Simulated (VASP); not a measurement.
Data:

```
CELL_PARAMETERS angstrom
      0.00000     2.53884     2.53884
      2.53884     0.00000     2.53884
      2.53884     2.53884     0.00000
ATOMIC_POSITIONS crystal
  Sr 0.50000 0.50000 0.50000
  O  0.00000 0.00000 0.00000
```

Level of theory: LDA (Ceperley-Alder, Perdew-Zunger) with spin-orbit coupling, VASP's LDA PAW potentials (set 64) (plane waves; VASP). Settings: 520 eV cut-off, 8×8×8 Γ-centred mesh, Gaussian smearing of 0.050 eV, potentials Sr_sv O.

Q: The job: SrO (space group Fm-3m), 2 atoms, LDA+SOC, static run, 520 eV, 8×8×8 Γ-centred mesh, then bands along high-symmetry lines (8 points per line, six lines). Roughly how much core time does it take on a busy server core?

A: About 2 core-minutes (one run on a shared machine, a rough figure). The self-consistent part had 29 irreducible k-points, 24 bands, up to 1806 plane-wave coefficients per band (both spinor components together) and 13 electronic steps.

The structure comes from a computed database's SrO entry (Fm-3m); how it stands against other phases isn't given here. It was relaxed first, which changed the volume by -5 %.
